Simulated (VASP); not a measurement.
# SrHI (P1) in VASP: single point with r2SCAN

Aim: the single point of SrHI with r2SCAN.

Program: VASP 6.6.1. These are calculated values, not measurements. Logs are shortened: lines on timing, memory, paths and dates and some standing lists are left out, and cuts for length are marked.

### 1 The crystal as given

The typed cell holds 6 atoms: a = 4.565 Å, b = 4.262 Å, c = 8.589 Å, α = 88.41°, β = 94.19°, γ = 87.54°.

The cell was built by a generator and needn't be a form met in nature.

### 2 Single point, r2SCAN

Input file POSCAR:

```
SrHI
1.0
    4.5612559800      0.0960085800     -0.1654092700
    0.0960085800      4.2602303500      0.0621426200
   -0.3197683700      0.1201329000      8.5826013100
Sr H I
2 2 2
Direct
    0.0381610000      0.4640140000      0.1951300000
    0.4914970000      0.0294190000      0.8049690000
    0.0366140000      0.0425400000      0.9924770000
    0.5085290000      0.4682440000      0.0003360000
    0.0371300000      0.5403520000      0.7027300000
    0.4918900000      0.0016030000      0.2972330000
```

Input file INCAR.step1:

```
SYSTEM = SrHI
PREC = Accurate
ENCUT = 520
ISMEAR = -1
SIGMA = 0.1
LREAL = .False.
LASPH = .True.
NELM = 100
NBANDS = 27
GGA = PE
ALGO = Normal
EDIFF = 1E-4
LWAVE = .True.
LCHARG = .False.
```

Input file INCAR.step2:

```
SYSTEM = SrHI
PREC = Accurate
ENCUT = 520
EDIFF = 1E-6
ISMEAR = -1
SIGMA = 0.1
LREAL = .False.
LASPH = .True.
NELM = 100
ALGO = Normal
ISIF = 2
LWAVE = .False.
LCHARG = .True.
METAGGA = R2SCAN
LMIXTAU = .True.
LELF = .True.
LVHAR = .True.
NBANDS = 27
ISTART = 1
```

Input file KPOINTS:

```
Automatic mesh
0
Gamma
  4 4 2
  0.5 0 0
```

Potentials or basis: VASP PAW PBE potentials, release 64 (Sr_sv, H, I).

On the command line:

```bash
cat potpaw_PBE.64/Sr_sv/POTCAR potpaw_PBE.64/H/POTCAR potpaw_PBE.64/I/POTCAR > POTCAR
cp INCAR.step1 INCAR
mpirun -np 1 vasp_std > vasp.out
cp INCAR.step2 INCAR
mpirun -np 1 vasp_std > vasp.out
```

OUTCAR:

```text
SYSTEM = SrHI
   PREC = Accurate
   ENCUT = 520
   EDIFF = 1E-6
   ISMEAR = -1
   LREAL = .False.
   LASPH = .True.
   NELM = 100
   ISIF = 2
   METAGGA = R2SCAN
   ISTART = 1

 ion  position               nearest neighbor table
   1  0.038  0.464  0.195-   3 2.54   4 2.82   4 2.84   6 2.87   3 2.98   6 3.25   6 3.39   6 3.49
                             5 4.23   2 4.47   2 4.52   2 4.59   2 4.72
   2  0.491  0.029  0.805-   4 2.55   3 2.72   3 2.87   4 2.88   5 3.01   5 3.10   5 3.36   5 3.52
                             6 4.23   1 4.47   1 4.52   1 4.59   1 4.72
   3  0.037  0.043  0.992-   1 2.54   2 2.72   2 2.87   1 2.98
   4  0.509  0.468  0.000-   2 2.55   1 2.82   1 2.84   2 2.88
   5  0.037  0.540  0.703-   2 3.01   2 3.10   2 3.36   2 3.52   1 4.23
   6  0.492  0.002  0.297-   1 2.87   1 3.25   1 3.39   1 3.49   2 4.23

  LATTYP: Found a triclinic cell.
 ALAT       =     6.1099064768
 B/A-ratio  =     0.6975172438
 C/A-ratio  =     1.6395697722
 COS(alpha) =     0.0041641568
 COS(beta)  =     0.3902524261
 COS(gamma) =     0.6653862154

  Lattice vectors:

 A1 = (   4.4652474000,  -4.1642217700,  -0.2275518900)
 A2 = (  -0.0960085800,  -4.2602303500,  -0.0621426200)
 A3 = (   4.8810243500,  -0.0241243200,  -8.7480105800)

Analysis of symmetry for initial positions (statically):
=====================================================================
 Subroutine PRICEL returns:
 Original cell was already a primitive cell.

 Routine SETGRP: Setting up the symmetry group for a
 triclinic supercell.

 Subroutine GETGRP returns: Found  1 space group operations
 (whereof  1 operations were pure point group operations)
 out of a pool of  2 trial point group operations.

The static configuration has the point symmetry C_1 .

Analysis of symmetry for dynamics (positions and initial velocities):
=====================================================================
 Subroutine PRICEL returns:
 Original cell was already a primitive cell.

 Routine SETGRP: Setting up the symmetry group for a
 triclinic supercell.

 Subroutine GETGRP returns: Found  1 space group operations
 (whereof  1 operations were pure point group operations)
 out of a pool of  2 trial point group operations.

The dynamic configuration has the point symmetry C_1 .

 Subroutine INISYM returns: Found  1 space group operations
 (whereof  1 operations are pure point group operations),
 and found     1 'primitive' translations

----------------------------------------------------------------------------------------

                                     Primitive cell

  volume of cell :     166.4348

  direct lattice vectors                    reciprocal lattice vectors
     4.561255980  0.096008580 -0.165409270     0.219643921 -0.005070301  0.008254407
     0.096008580  4.260230350  0.062142620    -0.005070300  0.234894071 -0.003476781
    -0.319768370  0.120132900  8.582601310     0.004269827 -0.001798477  0.116699049

  length of vectors
     4.565263847  4.261765126  8.589396310     0.219857443  0.234974510  0.116790984

  position of ions in fractional coordinates (direct lattice)
     0.038161000  0.464014000  0.195130000
     0.491497000  0.029419000  0.804969000
     0.036614000  0.042540000  0.992477000
     0.508529000  0.468244000  0.000336000
     0.037130000  0.540352000  0.702730000
     0.491890000  0.001603000  0.297233000

  ion indices of the primitive-cell ions
   primitive index   ion index
                 1           1
                 2           2
                 3           3
                 4           4
                 5           5
                 6           6

----------------------------------------------------------------------------------------

 KPOINTS: Automatic mesh

Automatic generation of k-mesh.
 Grid dimensions read from file:
 generate k-points for:    4    4    2

 Generating k-lattice:

  Cartesian coordinates                     Fractional coordinates (reciprocal lattice)
     0.054910980 -0.001267575  0.002063602     0.250000000  0.000000000  0.000000000
    -0.001267575  0.058723518 -0.000869195    -0.000000000  0.250000000  0.000000000
     0.002134913 -0.000899238  0.058349525     0.000000000  0.000000000  0.500000000

  Length of vectors
     0.054964361  0.058743628  0.058395492

  Shift w.r.t. Gamma in fractional coordinates (k-lattice)
     0.500000000  0.000000000  0.000000000

 Subroutine IBZKPT returns following result:
 ===========================================

 Found     16 irreducible k-points:

 Following reciprocal coordinates:
            Coordinates               Weight
  0.125000  0.000000  0.000000      2.000000
  0.375000  0.000000  0.000000      2.000000
  0.125000  0.250000  0.000000      2.000000
  0.375000  0.250000  0.000000      2.000000
 -0.375000  0.250000  0.000000      2.000000
 -0.125000  0.250000  0.000000      2.000000
[... 8 lines left out ...]
  0.125000  0.500000  0.500000      2.000000
  0.375000  0.500000  0.500000      2.000000
   k-points           NKPTS =     16   k-points in BZ     NKDIM =     16   number of bands    NBANDS=     27
   number of dos      NEDOS =    301   number of ions     NIONS =      6
   total plane-waves  NPLWV =  73728
   dimension x,y,z NGX =    36 NGY =   32 NGZ =   64
   dimension x,y,z NGXF=    72 NGYF=   64 NGZF=  128
   ions per type =               2   2   2
   NGX,Y,Z   is equivalent  to a cutoff of  13.11, 12.48, 12.39 a.u.
   NGXF,Y,Z  is equivalent  to a cutoff of  26.22, 24.97, 24.77 a.u.
 SYSTEM =  SrHI
   PREC   = accura    normal or accurate (medium, high low for compatibility)
   ISTART =      1    job   : 0-new  1-cont  2-samecut
   ICHARG =      0    charge: 1-file 2-atom 10-const
   ISPIN  =      1    spin polarized calculation?
   LNONCOLLINEAR =      F non collinear calculations
   LSORBIT =      F    spin-orbit coupling
   LASPH  =      T    aspherical Exc in radial PAW
   ENCUT  =  520.0 eV  38.22 Ry    6.18 a.u.   8.49  7.92 15.97*2*pi/ulx,y,z
   NELM   =    100;   NELMIN=  2; NELMDL=  0     # of ELM steps
   EDIFF  = 0.1E-05   stopping-criterion for ELM
   LREAL  =      F    real-space projection
   EDIFFG = 0.1E-04   stopping-criterion for IOM
   NSW    =      0    number of steps for IOM
   IBRION =     -1    ionic relax: 0-MD 1-quasi-New 2-CG
   NFREE  =      0    steps in history (QN), initial steepest desc. (CG)
   ISIF   =      2    stress and relaxation
   ISYM   =      2    0-nonsym 1-usesym 2-fastsym
   POTIM  = 0.5000    time-step for ionic-motion
   TEBEG  =    0.0;   TEEND  =   0.0 temperature during run
   PSTRESS=    0.0 pullay stress
   NELECT =      36.0000    total number of electrons
   NUPDOWN=      -1.0000    fix difference up-down
   EMIN   =  10.00;   EMAX   =-10.00  energy-range for DOS
   EFERMI =   0.00;   METHOD = LEGACY
   ISMEAR =    -1;   SIGMA  =   0.10  broadening in eV -4-tet -1-fermi 0-gaus
   EFERMI_NEDOS =   21; number of points for ismear=-14 and -15
   IALGO  =     38    algorithm
   IMIX   =      4    mixing-type and parameters
     AMIX     =   0.40;   BMIX     =  1.00
     AMIX_MAG =   1.60;   BMIX_MAG =  1.00
  volume/ion in A,a.u.               =      27.74       187.19
  Fermi-wavevector in a.u.,A,eV,Ry     =   0.982715  1.857062 13.139539  0.965729
  Thomas-Fermi vector in A             =   2.113819
   LORBIT       =      0    0 simple, 1 ext, 2 COOP (PROOUT), +10 PAW based schemes
   METAGGA = R2SCAN    functional components
   LHFCALC =     F    Hartree Fock is set to
   AEXX    =    0.0000 exact exchange contribution
   IVDW    =     0    specifies the selected vdW correction
   LEPSILON=     F    determine dielectric tensor
   LRPA    =     F    only Hartree local field effects (RPA)
 non-spin polarized calculation
  energy-cutoff  :      520.00
  volume of cell :      166.43
 maximum number of plane-waves:      4500
 NGX is ok and might be reduce to    36
   NGX = 17   NGY = 15   NGZ = 31

 number of electron      35.9999998 magnetization

 Free energy of the ion-electron system (eV)
  ---------------------------------------------------
  ext. energy  EPLUGINS =         0.00000000
  ---------------------------------------------------
  free energy    TOTEN  =       -92.81369292 eV

  energy without entropy =      -92.81369272  energy(sigma->0) =      -92.81369282

 E-fermi :   3.5335     XC(G=0):  -8.6136

 val. band max:        1.9232910273   @ k =   0.1250   0.0000   0.5000
 cond. band min:       5.0080702384   @ k =   0.1250   0.0000   0.5000
 fundamental gap:      3.0847792111
 Fermi energy:         3.5335273874

 k-point     1 :       0.1250    0.0000    0.0000
  band No.  band energies     occupation
      1     -33.8617      2.00000
      2     -33.7641      2.00000
      3     -15.3894      2.00000
      4     -15.2669      2.00000
      5     -15.2335      2.00000
      6     -15.2060      2.00000
[... 19 lines left out ...]
     26       7.6050      0.00000
     27       7.8522      0.00000

 k-point     2 :       0.3750    0.0000    0.0000
  band No.  band energies     occupation
      1     -33.8597      2.00000
      2     -33.7623      2.00000
      3     -15.4665      2.00000
      4     -15.3214      2.00000
      5     -15.2742      2.00000
      6     -15.1993      2.00000
[... 19 lines left out ...]
     26       8.1808      0.00000
     27       8.7062      0.00000

 k-point     3 :       0.1250    0.2500    0.0000
  band No.  band energies     occupation
      1     -33.8586      2.00000
      2     -33.7610      2.00000
      3     -15.4248      2.00000
      4     -15.2718      2.00000
      5     -15.2598      2.00000
      6     -15.2381      2.00000
[... 354 lines left out ...]
      1     -33.8554      2.00000
      2     -33.7579      2.00000
      3     -15.5076      2.00000
      4     -15.3631      2.00000
      5     -15.2562      2.00000
      6     -15.2271      2.00000
[... 19 lines left out ...]
     26       8.4865      0.00000
     27       8.6270      0.00000

 k-point    16 :       0.3750    0.5000    0.5000
  band No.  band energies     occupation
      1     -33.8536      2.00000
      2     -33.7562      2.00000
      3     -15.4644      2.00000
      4     -15.3203      2.00000
      5     -15.2981      2.00000
      6     -15.2248      2.00000
[... 19 lines left out ...]
     26       8.6025      0.00000
     27       8.8798      0.00000

------------------------ aborting loop because EDIFF is reached ----------------------------------------

  FORCE on cell =-STRESS in cart. coord.  units (eV):
  Direction    XX          YY          ZZ          XY          YZ          ZX
  --------------------------------------------------------------------------------------
  -------------------------------------------------------------------------------------
  Total        2.3765451      5.0121135     -1.4059866     -2.9618484     -1.4229172      2.9283675
  in kB       22.8777064     48.2488901    -13.5346683    -28.5121036    -13.6976497     28.1898007
  external PRESSURE =      19.1973094 kB  Pullay stress =       0.0000000 kB

 VOLUME and BASIS-vectors are now :
 -----------------------------------------------------------------------------
  energy-cutoff  :      520.00
  volume of cell :      166.43
      direct lattice vectors                 reciprocal lattice vectors
     4.561255980  0.096008580 -0.165409270     0.219643921 -0.005070301  0.008254407
     0.096008580  4.260230350  0.062142620    -0.005070300  0.234894071 -0.003476781
    -0.319768370  0.120132900  8.582601310     0.004269827 -0.001798477  0.116699049

 POSITION                                       TOTAL-FORCE (eV/Angst)
 -----------------------------------------------------------------------------------
      0.15622      2.00391      1.69725        -1.376239      1.137905     -1.972398
      1.98726      0.26922      6.82926         1.028336     -0.201558      1.793225
     -0.14627      0.30397      8.51462        -0.208221     -0.212422      0.166668
      2.36438      2.04369     -0.05213         0.177882      0.254667     -0.067519
     -0.00347      2.39001      6.05869        -1.156741      0.174062     -1.287815
      2.14874      0.08976      2.46977         1.534984     -1.152655      1.367837
 -----------------------------------------------------------------------------------
    total drift:                               -0.000037     -0.000164     -0.000152

  FREE ENERGIE OF THE ION-ELECTRON SYSTEM (eV)
  ---------------------------------------------------
  free  energy   TOTEN  =       -92.8136929179 eV

  energy  without entropy=      -92.8136927187  energy(sigma->0) =      -92.81369282
```

Wall time 2.3 min (1 thread of Intel Xeon Platinum 8488C (Sapphire Rapids), shared host); peak memory 0.31 GiB.

Results:

| Item | Value |
| --- | --- |
| Free energy | -92.8137 eV |
| Pressure | 1.9 GPa |
| Largest force | 2.661 eV/Å |
| Band gap on the k mesh | 3.08 eV, direct |

Forces in eV/Å, atoms in the order of the input:
```
Sr  -1.376  1.138 -1.972
Sr   1.028 -0.202  1.793
H   -0.208 -0.212  0.167
H    0.178  0.255 -0.068
I   -1.157  0.174 -1.288
I    1.535 -1.153  1.368
```

Caveat: the PAW data sets were made with another functional, which shifts forces and pressure a little; spin-orbit coupling is left out, which moves the levels of the heavy elements. r2SCAN opens gaps a little over a GGA but as a rule still falls short of measured ones.
